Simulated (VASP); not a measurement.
Calculation: PBEsol GGA, VASP's PBE PAW potentials (set 64) (plane waves; VASP).

Input for VASP

POSCAR:
```
GaN
1
    4.3607501462     0.0000000000     0.0000000000
    0.0000000000     3.0845470616     0.0000000000
    0.0000000000     0.0000000000     3.2562641145
Ga N
2 2
Direct
  0.0000000000   0.0000000000   0.0000000000
  0.5000000000   0.5000000000   0.5000000000
  0.2500000000   0.0000000000   0.5000000000
  0.7500000000   0.5000000000   0.0000000000
```

### KPOINTS
```
Automatic mesh
0
Gamma
5 7 7
0 0 0
```

**INCAR**
```
! general
SYSTEM              = GaN
PREC                = Accurate
ENCUT               = 620
LREAL               = .False.   ! projection in real space or not
LASPH               = .True.   ! aspherical one-centre terms

! electronic loop
EDIFF               = 1E-6
NELM                = 100
ALGO                = Normal   ! blocked Davidson
LMAXMIX             = 4

! smearing
ISMEAR              = 0   ! Gaussian
SIGMA               = 0.05

! functional
GGA                 = PS   ! PBEsol

! ions
IBRION              = 2   ! conjugate gradients
NSW                 = 30   ! most ionic steps
ISIF                = 3
EDIFFG              = -0.01   ! ionic stop

! output
LWAVE               = .False.
LCHARG              = .False.

! other
LATTICE_CONSTRAINTS = .FALSE. .FALSE. .TRUE.
```

POTCAR, in this order: Ga_d N (PBE.64 set). Program: vasp_std.

Output

File OSZICAR:
```
       N       E                     dE             d eps       ncg     rms          rms(c)
DAV:   1     0.279494490593E+03    0.27949E+03   -0.20825E+04  2342   0.336E+03
DAV:   2     0.501217267383E+01   -0.27448E+03   -0.26418E+03  2320   0.552E+02
DAV:   3    -0.284151951267E+02   -0.33427E+02   -0.33149E+02  2388   0.161E+02
DAV:   4    -0.298942663058E+02   -0.14791E+01   -0.14743E+01  2908   0.350E+01
DAV:   5    -0.299164853056E+02   -0.22219E-01   -0.22211E-01  2414   0.403E+00    0.104E+01
DAV:   6    -0.260831939345E+02    0.38333E+01   -0.13201E+01  3862   0.603E+01    0.307E+00
DAV:   7    -0.261665047242E+02   -0.83311E-01   -0.17380E+00  2196   0.117E+01    0.265E+00
DAV:   8    -0.261447987622E+02    0.21706E-01   -0.32461E-01  3702   0.930E+00    0.101E+00
DAV:   9    -0.261167496059E+02    0.28049E-01   -0.13272E-01  3662   0.660E+00    0.271E-01
DAV:  10    -0.261176785126E+02   -0.92891E-03   -0.75385E-03  2314   0.926E-01    0.103E-01
DAV:  11    -0.261176581614E+02    0.20351E-04   -0.60825E-04  3162   0.525E-01    0.166E-02
DAV:  12    -0.261176616303E+02   -0.34689E-05   -0.15180E-04  2612   0.959E-02    0.129E-02
DAV:  13    -0.261176603874E+02    0.12429E-05   -0.17529E-05  2928   0.841E-02    0.391E-03
DAV:  14    -0.261176604974E+02   -0.11003E-06   -0.21684E-06  1846   0.216E-02
   1 F= -.26117660E+02 E0= -.26117660E+02  d E =-.261177E+02
       N       E                     dE             d eps       ncg     rms          rms(c)
DAV:   1    -0.261626428803E+02   -0.44982E-01   -0.13918E+01  2258   0.351E+01    0.204E+00
DAV:   2    -0.261582037429E+02    0.44391E-02   -0.91693E-01  2814   0.136E+01    0.102E+00
DAV:   3    -0.261324773265E+02    0.25726E-01   -0.73555E-02  3420   0.404E+00    0.316E-01
DAV:   4    -0.261309388291E+02    0.15385E-02   -0.16645E-02  2668   0.134E+00    0.754E-02
DAV:   5    -0.261308680766E+02    0.70753E-04   -0.14223E-03  2544   0.391E-01    0.341E-02
DAV:   6    -0.261308637034E+02    0.43731E-05   -0.79059E-05  2746   0.942E-02    0.165E-02
DAV:   7    -0.261308636722E+02    0.31238E-07   -0.87532E-06  2514   0.327E-02
   2 F= -.26130864E+02 E0= -.26130864E+02  d E =-.132032E-01
       N       E                     dE             d eps       ncg     rms          rms(c)
DAV:   1    -0.261465909473E+02   -0.15727E-01   -0.22098E+00  2478   0.152E+01    0.786E-01
DAV:   2    -0.261459009987E+02    0.68995E-03   -0.14208E-01  2700   0.568E+00    0.403E-01
DAV:   3    -0.261416695702E+02    0.42314E-02   -0.12412E-02  3194   0.166E+00    0.101E-01
DAV:   4    -0.261415799824E+02    0.89588E-04   -0.27604E-03  2484   0.502E-01    0.420E-02
DAV:   5    -0.261415633750E+02    0.16607E-04   -0.16156E-04  2634   0.129E-01    0.239E-02
DAV:   6    -0.261415592846E+02    0.40904E-05   -0.12007E-05  3284   0.455E-02    0.441E-03
DAV:   7    -0.261415596407E+02   -0.35609E-06   -0.42079E-06  2234   0.264E-02
   3 F= -.26141560E+02 E0= -.26141560E+02  d E =-.238991E-01
       N       E                     dE             d eps       ncg     rms          rms(c)
DAV:   1    -0.261415558674E+02    0.34172E-05   -0.20550E-03  2434   0.447E-01    0.246E-02
DAV:   2    -0.261415537242E+02    0.21432E-05   -0.12879E-04  2686   0.171E-01    0.126E-02
DAV:   3    -0.261415496063E+02    0.41179E-05   -0.12218E-05  3056   0.528E-02    0.334E-03
DAV:   4    -0.261415494660E+02    0.14033E-06   -0.27155E-06  2032   0.161E-02
   4 F= -.26141549E+02 E0= -.26141549E+02  d E =-.238890E-01
       N       E                     dE             d eps       ncg     rms          rms(c)
DAV:   1    -0.261455547573E+02   -0.40052E-02   -0.13326E-01  3006   0.545E+00    0.394E-01
DAV:   2    -0.261432652527E+02    0.22895E-02   -0.12295E-02  3022   0.219E+00    0.198E-01
DAV:   3    -0.261423262460E+02    0.93901E-03   -0.19259E-03  3968   0.895E-01    0.461E-02
DAV:   4    -0.261422773410E+02    0.48905E-04   -0.41497E-04  2324   0.220E-01    0.139E-02
DAV:   5    -0.261422787093E+02   -0.13682E-05   -0.27665E-05  2586   0.656E-02    0.108E-02
DAV:   6    -0.261422785786E+02    0.13063E-06   -0.26638E-06  2006   0.214E-02
   5 F= -.26142279E+02 E0= -.26142279E+02  d E =-.729113E-03
       N       E                     dE             d eps       ncg     rms          rms(c)
DAV:   1    -0.261422862522E+02   -0.75430E-05   -0.12683E-04  3046   0.173E-01    0.120E-02
DAV:   2    -0.261422840212E+02    0.22310E-05   -0.11674E-05  2670   0.677E-02    0.597E-03
DAV:   3    -0.261422830585E+02    0.96265E-06   -0.12812E-06  1164   0.275E-02
   6 F= -.26142283E+02 E0= -.26142283E+02  d E =-.733593E-03
       N       E                     dE             d eps       ncg     rms          rms(c)
DAV:   1    -0.261423082542E+02   -0.24233E-04   -0.98031E-03  2288   0.944E-01    0.483E-02
DAV:   2    -0.261423125018E+02   -0.42475E-05   -0.60211E-04  2644   0.348E-01    0.246E-02
DAV:   3    -0.261422976731E+02    0.14829E-04   -0.52096E-05  3128   0.103E-01    0.674E-03
DAV:   4    -0.261422972690E+02    0.40411E-06   -0.10998E-05  2482   0.318E-02    0.217E-03
DAV:   5    -0.261422972053E+02    0.63774E-07   -0.62386E-07  1200   0.854E-03
   7 F= -.26142297E+02 E0= -.26142297E+02  d E =-.141467E-04
       N       E                     dE             d eps       ncg     rms          rms(c)
DAV:   1    -0.261423039751E+02   -0.67061E-05   -0.12377E-03  2320   0.340E-01    0.172E-02
DAV:   2    -0.261423044977E+02   -0.52258E-06   -0.76429E-05  2690   0.125E-01    0.881E-03
DAV:   3    -0.261423024197E+02    0.20780E-05   -0.56893E-06  2378   0.366E-02    0.242E-03
DAV:   4    -0.261423023606E+02    0.59042E-07   -0.17301E-06  1416   0.131E-02
   8 F= -.26142302E+02 E0= -.26142302E+02  d E =-.193021E-04
```

OUTCAR:
```
------------------------ aborting loop because EDIFF is reached ----------------------------------------
  FORCE on cell =-STRESS in cart. coord.  units (eV):
  Direction    XX          YY          ZZ          XY          YZ          ZX
  --------------------------------------------------------------------------------------
  Total        2.7666736      4.1479129      0.0297821      0.0000000      0.0000000      0.0000000
  in kB      101.7979753    152.6197863      1.0958123      0.0000000      0.0000000      0.0000000
  external PRESSURE =      85.1711913 kB  Pullay stress =       0.0000000 kB
  volume of cell :       43.54
      direct lattice vectors                 reciprocal lattice vectors
     4.360750146  0.000000000  0.000000000     0.229318344  0.000000000  0.000000000
     0.000000000  3.084547062  0.000000000     0.000000000  0.324196707  0.000000000
     0.000000000  0.000000000  3.237253900     0.000000000  0.000000000  0.308903790
  FREE ENERGIE OF THE ION-ELECTRON SYSTEM (eV)
  ---------------------------------------------------
  free  energy   TOTEN  =       -26.1423023606 eV

  energy  without entropy=      -26.1423023606  energy(sigma->0) =      -26.14230236

 reached required accuracy - stopping structural energy minimisation
```
(Selected blocks of OUTCAR.)

File CONTCAR:
```
GaN
   1.00000000000000
     4.3607501462000000    0.0000000000000000    0.0000000000000000
     0.0000000000000000    3.0845470615999999    0.0000000000000000
     0.0000000000000000    0.0000000000000000    3.2372539002946197
  Ga              N
     2     2
Direct
     0.0042782457133488    0.0000000000000000    0.0000000000000000
     0.5042782457133488    0.5000000000000000    0.5000000000000000
     0.2457217542866512    0.0000000000000000    0.5000000000000000
     0.7457217542866512    0.5000000000000000    0.0000000000000000
```

The compound is GaN in the zinc blende structure, a metastable form; wurtzite is the usual one. This cell is a film held at an in-plane strain of -3 % and -3 %. Symmetry was kept, so distortions that lower it aren't found.
